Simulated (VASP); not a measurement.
Given:

```
CELL_PARAMETERS angstrom
      5.51084     0.00000     0.00000
      2.75542     4.77253     0.00000
      0.00000     0.00000    20.58239
ATOMIC_POSITIONS crystal
  Os 0.83333 0.33333 0.34180
  Os 0.33333 0.33333 0.34180
  Os 0.83333 0.83333 0.34180
  Os 0.33333 0.83333 0.34180
  Os 0.00000 0.00000 0.44727
  Os 0.50000 0.00000 0.44727
  Os 0.00000 0.50000 0.44727
  Os 0.50000 0.50000 0.44727
  Os 0.83333 0.33333 0.55273
  Os 0.33333 0.33333 0.55273
  Os 0.83333 0.83333 0.55273
  Os 0.33333 0.83333 0.55273
  Os 0.00000 0.00000 0.65820
  Os 0.50000 0.00000 0.65820
  Os 0.00000 0.50000 0.65820
  Os 0.50000 0.50000 0.65820
```

The numbers are results of PBE GGA, VASP's PBE PAW potentials (set 64) (plane waves; VASP), not measurements. Settings: PREC = Normal, EDIFF = 1E-5, 400 eV cut-off, 6×6×1 Γ-centred mesh, first-order Methfessel-Paxton smearing of 0.10 eV, potentials Os.

Problem. The ions are relaxed. Predict the relaxed structure.

Solution. 
```
CELL_PARAMETERS angstrom
      5.51084     0.00000     0.00000
      2.75542     4.77253     0.00000
      0.00000     0.00000    20.58239
ATOMIC_POSITIONS crystal
  Os 0.83333 0.33333 0.34452
  Os 0.33333 0.33333 0.34452
  Os 0.83333 0.83333 0.34452
  Os 0.33333 0.83333 0.34452
  Os 0.00000 0.00000 0.44717
  Os 0.50000 0.00000 0.44717
  Os 0.00000 0.50000 0.44717
  Os 0.50000 0.50000 0.44717
  Os 0.83333 0.33333 0.55283
  Os 0.33333 0.33333 0.55283
  Os 0.83333 0.83333 0.55283
  Os 0.33333 0.83333 0.55283
  Os 0.00000 0.00000 0.65548
  Os 0.50000 0.00000 0.65548
  Os 0.00000 0.50000 0.65548
  Os 0.50000 0.50000 0.65548
```

Problem. How much energy does the relaxation gain?

Solution. The energy (σ→0) changes by -10.3 meV/atom, in 5 ionic steps.

The cell is a thin slab with vacuum, built from Os (hcp): (001) face.
